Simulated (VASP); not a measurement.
# HfGe (P-6m2) in VASP: notebook, part 2 of 2

VASP 6.6.1.

**3. Relaxation of cell and atoms, RPBE**

File INCAR:

```
ALGO     = Normal         # electronic algorithm
EDIFF    = 1E-6           # SCF threshold, eV
EDIFFG   = -0.01          # ionic threshold
ENCUT    = 600            # plane-wave cutoff, eV
GGA      = RP             # functional
IBRION   = 2              # ionic algorithm
ISIF     = 3              # what is computed and relaxed
ISMEAR   = 0              # smearing method
LASPH    = T              # aspherical terms in the spheres
LCHARG   = F              # write CHGCAR
LREAL    = F              # projectors in reciprocal space
LWAVE    = F              # write WAVECAR
NELM     = 80             # most SCF steps
NSW      = 60             # ionic steps
PREC     = Accurate       # precision mode
SIGMA    = 0.05           # smearing width, eV
```

File KPOINTS:

```
k-points
0
Gamma
  8 8 8
```

File POSCAR:

```
HfGe
1.0
    3.9335093900      0.0000000000      0.0000000000
   -1.9667546900      3.4065190500      0.0000000000
    0.0000000000      0.0000000000      3.5096193900
Hf Ge
1 1
Direct
    0.0000000000      0.0000000000      0.5000000000
    0.3333333300      0.6666666700      0.5000000000
```

Potentials or basis: VASP PAW PBE potentials, release 64 (Hf_pv, Ge_d).

The run is started by

```sh
$ cat potpaw_PBE.64/Hf_pv/POTCAR potpaw_PBE.64/Ge_d/POTCAR > POTCAR
$ mpirun -np 1 vasp_std > vasp.out
```

OUTCAR:

```text
EDIFF = 1E-6
   EDIFFG = -0.01
   ENCUT = 600
   GGA = RP
   IBRION = 2
   ISIF = 3
   ISMEAR = 0
   LASPH = T
   LREAL = F
   NELM = 80
   NSW = 60
   PREC = Accurate

 ion  position               nearest neighbor table
   1  0.000  0.000  0.500-   2 2.27   2 2.27   2 2.27
   2  0.333  0.667  0.500-   1 2.27   1 2.27   1 2.27

  LATTYP: Found a hexagonal cell.
 ALAT       =     3.9335093900
 C/A-ratio  =     0.8922361795

  Lattice vectors:

 A1 = (   3.9335093900,   0.0000000000,   0.0000000000)
 A2 = (  -1.9667546900,   3.4065190500,   0.0000000000)
 A3 = (   0.0000000000,   0.0000000000,   3.5096193900)

Analysis of symmetry for initial positions (statically):
=====================================================================
 Subroutine PRICEL returns:
 Original cell was already a primitive cell.

 Routine SETGRP: Setting up the symmetry group for a
 hexagonal supercell.

 Subroutine GETGRP returns: Found 12 space group operations
 (whereof 12 operations were pure point group operations)
 out of a pool of 24 trial point group operations.

The static configuration has the point symmetry D_3h.

Analysis of symmetry for dynamics (positions and initial velocities):
=====================================================================
 Subroutine PRICEL returns:
 Original cell was already a primitive cell.

 Routine SETGRP: Setting up the symmetry group for a
 hexagonal supercell.

 Subroutine GETGRP returns: Found 12 space group operations
 (whereof 12 operations were pure point group operations)
 out of a pool of 24 trial point group operations.

The dynamic configuration has the point symmetry D_3h.

 Subroutine INISYM returns: Found 12 space group operations
 (whereof 12 operations are pure point group operations),
 and found     1 'primitive' translations

----------------------------------------------------------------------------------------

                                     Primitive cell

  volume of cell :      47.0274

  direct lattice vectors                    reciprocal lattice vectors
     3.933509390  0.000000000  0.000000000     0.254225909  0.146777397  0.000000000
    -1.966754690  3.406519050  0.000000000     0.000000000  0.293554795  0.000000000
     0.000000000  0.000000000  3.509619390     0.000000000  0.000000000  0.284931182

  length of vectors
     3.933509390  3.933509381  3.509619390     0.293554794  0.293554795  0.284931182

  position of ions in fractional coordinates (direct lattice)
     0.000000000  0.000000000  0.500000000
     0.333333330  0.666666670  0.500000000

  ion indices of the primitive-cell ions
   primitive index   ion index
                 1           1
                 2           2

----------------------------------------------------------------------------------------

 KPOINTS: k-points

Automatic generation of k-mesh.
 Grid dimensions read from file:
 generate k-points for:    8    8    8

 Generating k-lattice:

  Cartesian coordinates                     Fractional coordinates (reciprocal lattice)
     0.031778239  0.018347175  0.000000000     0.125000000 -0.000000000  0.000000000
     0.000000000  0.036694349  0.000000000     0.000000000  0.125000000  0.000000000
     0.000000000  0.000000000  0.035616398     0.000000000  0.000000000  0.125000000

  Length of vectors
     0.036694349  0.036694349  0.035616398

  Shift w.r.t. Gamma in fractional coordinates (k-lattice)
     0.000000000  0.000000000  0.000000000

 Subroutine IBZKPT returns following result:
 ===========================================

 Found     50 irreducible k-points:

 Following reciprocal coordinates:
            Coordinates               Weight
  0.000000  0.000000  0.000000      1.000000
  0.125000  0.000000  0.000000      6.000000
  0.250000  0.000000  0.000000      6.000000
  0.375000  0.000000  0.000000      6.000000
  0.500000  0.000000  0.000000      3.000000
  0.125000  0.125000  0.000000      6.000000
[... 16 lines left out ...]
  0.250000  0.000000  0.250000     12.000000
  0.375000  0.000000  0.250000     12.000000
 [... further k-points ...]
   k-points           NKPTS =     50   k-points in BZ     NKDIM =     50   number of bands    NBANDS=     16
   number of dos      NEDOS =    301   number of ions     NIONS =      2
   total plane-waves  NPLWV =  28672
   dimension x,y,z NGX =    32 NGY =   32 NGZ =   28
   dimension x,y,z NGXF=    64 NGYF=   64 NGZF=   56
   ions per type =               1   1
   NGX,Y,Z   is equivalent  to a cutoff of  13.52, 13.52, 13.26 a.u.
   NGXF,Y,Z  is equivalent  to a cutoff of  27.05, 27.05, 26.53 a.u.
 SYSTEM =  unknown system
   PREC   = accura    normal or accurate (medium, high low for compatibility)
   ISTART =      0    job   : 0-new  1-cont  2-samecut
   ICHARG =      2    charge: 1-file 2-atom 10-const
   ISPIN  =      1    spin polarized calculation?
   LNONCOLLINEAR =      F non collinear calculations
   LSORBIT =      F    spin-orbit coupling
   LASPH  =      T    aspherical Exc in radial PAW
   ENCUT  =  600.0 eV  44.10 Ry    6.64 a.u.   7.86  7.86  7.01*2*pi/ulx,y,z
   NELM   =     80;   NELMIN=  2; NELMDL= -5     # of ELM steps
   EDIFF  = 0.1E-05   stopping-criterion for ELM
   LREAL  =      F    real-space projection
   EDIFFG = -.1E-01   stopping-criterion for IOM
   NSW    =     60    number of steps for IOM
   IBRION =      2    ionic relax: 0-MD 1-quasi-New 2-CG
   NFREE  =      1    steps in history (QN), initial steepest desc. (CG)
   ISIF   =      3    stress and relaxation
   ISYM   =      2    0-nonsym 1-usesym 2-fastsym
   POTIM  = 0.5000    time-step for ionic-motion
   TEBEG  =    0.0;   TEEND  =   0.0 temperature during run
   PSTRESS=    0.0 pullay stress
   NELECT =      24.0000    total number of electrons
   NUPDOWN=      -1.0000    fix difference up-down
   EMIN   =  10.00;   EMAX   =-10.00  energy-range for DOS
   EFERMI =   0.00;   METHOD = LEGACY
   ISMEAR =     0;   SIGMA  =   0.05  broadening in eV -4-tet -1-fermi 0-gaus
   EFERMI_NEDOS =   21; number of points for ismear=-14 and -15
   IALGO  =     38    algorithm
   IMIX   =      4    mixing-type and parameters
     AMIX     =   0.40;   BMIX     =  1.00
     AMIX_MAG =   1.60;   BMIX_MAG =  1.00
  volume/ion in A,a.u.               =      23.51       158.68
  Fermi-wavevector in a.u.,A,eV,Ry     =   1.308263  2.472258 23.287063  1.711551
  Thomas-Fermi vector in A             =   2.438941
   LORBIT       =      0    0 simple, 1 ext, 2 COOP (PROOUT), +10 PAW based schemes
   GGA     = RP    functional components
   LHFCALC =     F    Hartree Fock is set to
   AEXX    =    0.0000 exact exchange contribution
   IVDW    =     0    specifies the selected vdW correction
   LEPSILON=     F    determine dielectric tensor
   LRPA    =     F    only Hartree local field effects (RPA)
 conjugate gradient relaxation of ions
 non-spin polarized calculation
 Gauss-broadening in eV      SIGMA  =   0.05
  energy-cutoff  :      600.00
  volume of cell :       47.03
 maximum number of plane-waves:      1594
 NGX is ok and might be reduce to    32
   NGX = 15   NGY = 15   NGZ = 15

--------------------------------------- Ionic step        1  -------------------------------------------

 number of electron      23.9999995 magnetization

 Free energy of the ion-electron system (eV)
  ---------------------------------------------------
  ext. energy  EPLUGINS =         0.00000000
  ---------------------------------------------------
  free energy    TOTEN  =        -9.56172475 eV

  energy without entropy =       -9.55777511  energy(sigma->0) =       -9.55974993

 E-fermi :   4.1011     XC(G=0): -10.1277

 val. band max:        4.1003050595   @ k =   0.5000   0.0000   0.1250
 cond. band min:       4.1016526265   @ k =   0.3750   0.1250   0.1250
 fundamental gap:      0.0013475670
 Fermi energy:         4.1010551991

 k-point     1 :       0.0000    0.0000    0.0000
  band No.  band energies     occupation
      1     -26.6579      2.00000
      2     -26.6579      2.00000
      3     -26.4797      2.00000
      4     -19.7935      2.00000
      5     -19.7548      2.00000
      6     -19.7548      2.00000
[... 548 lines left out ...]
  FREE ENERGIE OF THE ION-ELECTRON SYSTEM (eV)
  ---------------------------------------------------
  free  energy   TOTEN  =       -12.3468442801 eV

  energy  without entropy=      -12.3454494473  energy(sigma->0) =      -12.34614686

[... ionic steps 4 to 9 ...]

--------------------------------------- Ionic step       10  -------------------------------------------

 number of electron      24.0000008 magnetization

------------------------ aborting loop because EDIFF is reached ----------------------------------------
[... 67 lines left out ...]
--------------------------------------- Ionic step       12  -------------------------------------------

 number of electron      24.0000008 magnetization

 Free energy of the ion-electron system (eV)
  ---------------------------------------------------
  ext. energy  EPLUGINS =         0.00000000
  ---------------------------------------------------
  free energy    TOTEN  =       -12.62046900 eV

  energy without entropy =      -12.61962749  energy(sigma->0) =      -12.62004824

 E-fermi :   2.9286     XC(G=0):  -9.3934

 val. band max:        2.8798184463   @ k =   0.3750   0.2500   0.2500
 cond. band min:       2.9600261453   @ k =   0.1250   0.1250   0.5000
 fundamental gap:      0.0802076990
 Fermi energy:         2.9286482699

 k-point     1 :       0.0000    0.0000    0.0000
  band No.  band energies     occupation
      1     -28.0987      2.00000
      2     -28.0987      2.00000
      3     -27.6127      2.00000
      4     -20.7719      2.00000
      5     -20.6695      2.00000
      6     -20.6695      2.00000
[... 476 lines left out ...]
  FREE ENERGIE OF THE ION-ELECTRON SYSTEM (eV)
  ---------------------------------------------------
  free  energy   TOTEN  =       -12.6204690015 eV

  energy  without entropy=      -12.6196274876  energy(sigma->0) =      -12.62004824

 reached required accuracy - stopping structural energy minimisation
```

It took 3 min on 1 thread of Intel Xeon Platinum 8488C (Sapphire Rapids), shared host; peak memory 0.21 GiB.

Results:

```
Free energy                            : -12.6205 eV
Relaxed volume                         : 28.18 Å³/atom
Relaxed cell                           : a = 4.645 Å, b = 4.645 Å, c = 3.016 Å, α = 90.00°, β = 90.00°, γ = 120.00°
Space group after relaxing (to 0.05 Å) : P-6m2 (No. 187)
Energy gained by relaxing              : 1529.4 meV/atom
Ionic steps                            : 12
Pressure after relaxing                : 0.0 GPa
Band gap on the k mesh                 : 0.08 eV, indirect (least direct gap 0.21 eV)
```

Step by step:
```
step  energy change (eV)  largest force (eV/Å)  pressure (GPa)  volume (Å³)
   1              0.0000                0.0000           39.40        47.03
   2             -1.0595                0.0000          -10.43        92.90
   3             -2.7851                0.0000           -4.90        66.19
   4             -2.8010                0.0000           -3.82        64.97
   5             -2.8038                0.0000           -3.08        64.15
   6             -3.0014                0.0000           -2.17        59.84
   7             -3.0543                0.0000           -1.00        57.44
   8             -3.0577                0.0000           -0.22        56.43
   9             -3.0579                0.0000           -0.40        56.61
  10             -3.0579                0.0000           -0.50        56.76
  11             -3.0584                0.0000            0.26        56.11
  12             -3.0587                0.0000           -0.01        56.36
```

Final structure:
```cif
data_structure
_symmetry_space_group_name_H-M 'P 1'
_symmetry_Int_Tables_number 1
_cell_length_a 4.6451
_cell_length_b 4.6451
_cell_length_c 3.0161
_cell_angle_alpha 90.000
_cell_angle_beta 90.000
_cell_angle_gamma 120.000
_cell_volume 56.36
loop_
_atom_site_label
_atom_site_type_symbol
_atom_site_fract_x
_atom_site_fract_y
_atom_site_fract_z
_atom_site_occupancy
Hf1 Hf 0.00000 0.00000 0.50000 1
Ge1 Ge 0.33333 0.66667 0.50000 1
```

Caveat: the volume moved by over 15 % at a fixed basis, so the end points are rough; the PAW data sets were made with another functional, which shifts forces and pressure a little; spin-orbit coupling is left out, which moves the levels of the heavy elements.

**4. Single point, HSE03**

File POSCAR:

```
HfGe
1.0
    3.9335093900      0.0000000000      0.0000000000
   -1.9667546900      3.4065190500      0.0000000000
    0.0000000000      0.0000000000      3.5096193900
Hf Ge
1 1
Cartesian
    0.0000000000      0.0000000000      1.7548096950
   -0.0000000163      2.2710127114      1.7548096950
```

File INCAR.step1:

```
PREC = Accurate
ENCUT = 520
EDIFF = 1E-5
ISMEAR = 0
SIGMA = 0.05
LREAL = F
LASPH = T
NELM = 80
ALGO = Normal
ISIF = 2
LWAVE = T
LCHARG = F
NBANDS = 19
GGA = PE
```

File INCAR.step2:

```
PREC = Accurate
ENCUT = 520
EDIFF = 1E-6
ISMEAR = 0
SIGMA = 0.05
LREAL = F
LASPH = T
NELM = 80
ALGO = Normal
ISIF = 2
LWAVE = F
LCHARG = F
GGA = PE
LHFCALC = T
HFSCREEN = 0.3
PRECFOCK = Fast
NBANDS = 19
ISTART = 1
```

File KPOINTS:

```
regular mesh
0
Gamma
  4 4 4
```

The run is started by

```sh
$ cat potpaw_PBE.64/Hf_pv/POTCAR potpaw_PBE.64/Ge_d/POTCAR > POTCAR
$ cp INCAR.step1 INCAR
$ mpirun -np 1 vasp_std > vasp.out
$ cp INCAR.step2 INCAR
$ mpirun -np 1 vasp_std > vasp.out
```

Wall time 5.9 min (1 thread of Intel Xeon Platinum 8488C (Sapphire Rapids), shared host); peak memory 0.27 GiB.

The run converged. Its results:

| Property | Result |
| --- | --- |
| Free energy | -12.0355 eV |
| Pressure | 37.0 GPa |
| Band gap on the k mesh | none (metal or under the smearing width) |

Stress tensor (GPa, compression positive):
```
 62.43   0.00   0.00
  0.00  62.43   0.00
  0.00   0.00 -13.82
```

Levels at points of the mesh, in eV from the Fermi level:
```csv
k point,band 10,band 11,band 12,band 13,band 14,band 15
"(0.00, 0.00, 0.00)",-3.07,-3.07,-1.55,2.79,3.59,3.59
"(0.50, 0.00, 0.00)",-4.32,-0.94,-0.33,0.37,1.65,3.24
"(0.00, 0.00, 0.50)",-3.70,-2.60,-2.60,1.72,1.72,5.36
"(0.50, 0.00, 0.50)",-3.73,-2.80,0.36,0.96,1.29,2.23
```

Caveat: the k mesh is coarse (spacing up to 0.46 Å⁻¹), so the values aren't converged, least of all with exact exchange; the pressure on the cell as given is tens of GPa; the PAW data sets were made with another functional, which shifts forces and pressure a little. The run has no spin-orbit coupling, so splittings on Hf are missing.

**5. Summary**

| task | level | cell | k mesh | cutoff (eV) | grid for exact exchange (PRECFOCK) | mesh quality | gap on the mesh (eV) | pressure (GPa) | relaxed volume (Å³/atom) |
| --- | --- | --- | --- | --- | --- | --- | --- | --- | --- |
| relaxation of cell and atoms | PBE | relaxed | 8 × 8 × 8 | 600 | - | not flagged | none | 0.0 | 27.30 |
| relaxation of cell and atoms | RPBE | relaxed | 8 × 8 × 8 | 600 | - | not flagged | 0.08 | 0.0 | 28.18 |
| single point | HSE03 | as given | 4 × 4 × 4 | 520 | Fast | coarse | none | 37.0 | - |

Alike in all rows: potentials or basis VASP PAW PBE potentials, release 64 (Hf_pv, Ge_d); no spin polarisation; smearing gaussian 0.05 eV.

Caveats: some runs use coarse meshes; the volume moved by over 15 % at a fixed basis, so the end points are rough (some runs); the PAW data sets were made with another functional, which shifts forces and pressure a little (some runs); spin-orbit coupling is left out, which moves the levels of the heavy elements (some runs); the pressure on the cell as given is tens of GPa (some runs).

Absolute energies hang on the potentials; compare differences alone.
